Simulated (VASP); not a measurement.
OSZICAR of a VASP run on SrSnO$_{3}$ (space group Pm-3m):

OSZICAR:
```
       N       E                     dE             d eps       ncg     rms          rms(c)
DAV:   1     0.464361422213E+03    0.46436E+03   -0.41205E+00  1230   0.202E+01    0.629E+00
DAV:   2     0.462855683751E+03   -0.15057E+01   -0.10956E+01  1084   0.327E+01    0.104E+01
DAV:   3     0.462860298257E+03    0.46145E-02   -0.52827E-01  1086   0.591E+00    0.107E+01
DAV:   4     0.462495663221E+03   -0.36464E+00   -0.62409E-01  1382   0.630E+00    0.104E+01
DAV:   5     0.461415638664E+03   -0.10800E+01   -0.88967E-01  1244   0.952E+00    0.158E+01
DAV:   6     0.462876437863E+03    0.14608E+01   -0.10745E+01  1438   0.269E+01    0.137E+01
DAV:   7     0.462990851026E+03    0.11441E+00   -0.10694E+00  1168   0.752E+00    0.123E+01
DAV:   8     0.464382658054E+03    0.13918E+01   -0.59538E-01  1134   0.517E+00    0.115E+01
DAV:   9     0.466782051186E+03    0.23994E+01   -0.21231E-01  1504   0.563E+00    0.844E+00
DAV:  10     0.467329245162E+03    0.54719E+00   -0.11211E+00  1274   0.671E+00    0.481E+00
DAV:  11     0.467402727641E+03    0.73482E-01   -0.88035E-02  1262   0.243E+00    0.510E+00
DAV:  12     0.468177778611E+03    0.77505E+00   -0.54424E-02  1272   0.225E+00    0.420E+00
DAV:  13     0.468070781034E+03   -0.10700E+00   -0.19533E-02  1332   0.140E+00    0.463E+00
DAV:  14     0.468336837505E+03    0.26606E+00   -0.75774E-02  1288   0.192E+00    0.332E+00
DAV:  15     0.468547322064E+03    0.21048E+00   -0.70355E-01  1310   0.552E+00    0.194E+00
DAV:  16     0.468738675507E+03    0.19135E+00   -0.53622E-02  1282   0.188E+00    0.150E+00
DAV:  17     0.468920866364E+03    0.18219E+00   -0.15844E-02  1470   0.983E-01    0.106E+00
DAV:  18     0.469017892652E+03    0.97026E-01   -0.12788E-02  1432   0.942E-01    0.522E-01
DAV:  19     0.469180992347E+03    0.16310E+00   -0.93085E-04  1344   0.260E-01    0.334E-01
DAV:  20     0.469180862602E+03   -0.12975E-03   -0.39722E-04  1278   0.189E-01    0.288E-01
DAV:  21     0.469180075577E+03   -0.78702E-03   -0.40940E-05  1262   0.515E-02    0.275E-01
DAV:  22     0.469211255086E+03    0.31180E-01   -0.79210E-04  1452   0.219E-01    0.180E-01
DAV:  23     0.469191533990E+03   -0.19721E-01   -0.40789E-04  1508   0.134E-01    0.908E-02
DAV:  24     0.469209647618E+03    0.18114E-01   -0.13261E-04  1394   0.851E-02    0.280E-02
DAV:  25     0.469219340900E+03    0.96933E-02   -0.27486E-05  1320   0.520E-02    0.331E-02
DAV:  26     0.469218462376E+03   -0.87852E-03   -0.13784E-05  1200   0.314E-02    0.295E-02
DAV:  27     0.469229202207E+03    0.10740E-01   -0.77054E-06  1404   0.283E-02    0.985E-03
DAV:  28     0.469231580086E+03    0.23779E-02   -0.48581E-06  1160   0.174E-02    0.614E-03
DAV:  29     0.469232827276E+03    0.12472E-02   -0.37732E-07   600   0.655E-03    0.251E-03
DAV:  30     0.469233885448E+03    0.10582E-02   -0.37615E-07   584   0.502E-03    0.131E-03
DAV:  31     0.469233969997E+03    0.84549E-04   -0.15268E-07   584   0.440E-03    0.684E-04
DAV:  32     0.469233801282E+03   -0.16872E-03   -0.10396E-07   582   0.292E-03    0.186E-03
DAV:  33     0.469233983151E+03    0.18187E-03   -0.48992E-08   568   0.231E-03    0.141E-03
DAV:  34     0.469234093772E+03    0.11062E-03   -0.21595E-08   580   0.159E-03    0.100E-03
DAV:  35     0.469234301498E+03    0.20773E-03   -0.14248E-08   566   0.958E-04    0.271E-04
DAV:  36     0.469234380454E+03    0.78956E-04   -0.98078E-09   576   0.767E-04    0.214E-04
DAV:  37     0.469234382321E+03    0.18674E-05   -0.60475E-09   578   0.625E-04    0.159E-04
DAV:  38     0.469234380384E+03   -0.19376E-05   -0.45183E-09   572   0.409E-04    0.163E-04
DAV:  39     0.469234399163E+03    0.18779E-04   -0.33172E-09   548   0.418E-04    0.170E-04
DAV:  40     0.469234443898E+03    0.44736E-04   -0.27176E-09   548   0.418E-04    0.213E-04
DAV:  41     0.469234507485E+03    0.63587E-04   -0.17097E-09   544   0.474E-04    0.203E-04
DAV:  42     0.469234495061E+03   -0.12424E-04   -0.13888E-09   542   0.233E-04    0.109E-04
DAV:  43     0.469234500503E+03    0.54423E-05   -0.93421E-10   542   0.202E-04    0.858E-05
DAV:  44     0.469234504910E+03    0.44064E-05   -0.65737E-10   542   0.134E-04    0.752E-05
DAV:  45     0.469234513148E+03    0.82386E-05   -0.54286E-10   542   0.193E-04    0.236E-05
DAV:  46     0.469234520860E+03    0.77120E-05   -0.42282E-10   542   0.113E-04    0.113E-05
DAV:  47     0.469234526313E+03    0.54524E-05   -0.29241E-10   542   0.106E-04    0.118E-05
DAV:  48     0.469234526531E+03    0.21810E-06   -0.23283E-10   542   0.734E-05
   1 F= 0.46923453E+03 E0= 0.46923453E+03  d E =-.144267E-22  mag=    -0.0000    -0.0000     0.0000
       N       E                     dE             ncg
       N       E                     dE             ncg
       N       E                     dE             ncg
       N       E                     dE             ncg
```

Question: Which electronic solver shows in the log?

Answer: It is blocked Davidson (ALGO = Normal, or the opening steps of other solvers). The INCAR had ALGO = Normal.

Question: How was spin treated?

Answer: With non-collinear spinors: mag has three components.

Question: Can the final energy be trusted as converged?

Answer: The calculation finished and met its thresholds. It stopped with EDIFF = 1E-6, NELM = 200 (modified Becke-Johnson potential (mBJ) with spin-orbit coupling, plane waves, VASP's PBE PAW potentials (set 64)). mBJ is a potential without an energy functional, so only the levels count.

The structure comes from a computed database's SrSnO3 entry (Pm-3m); how it stands against other phases isn't given here. It was relaxed first. The cell's shape comes from a PBE relaxation.
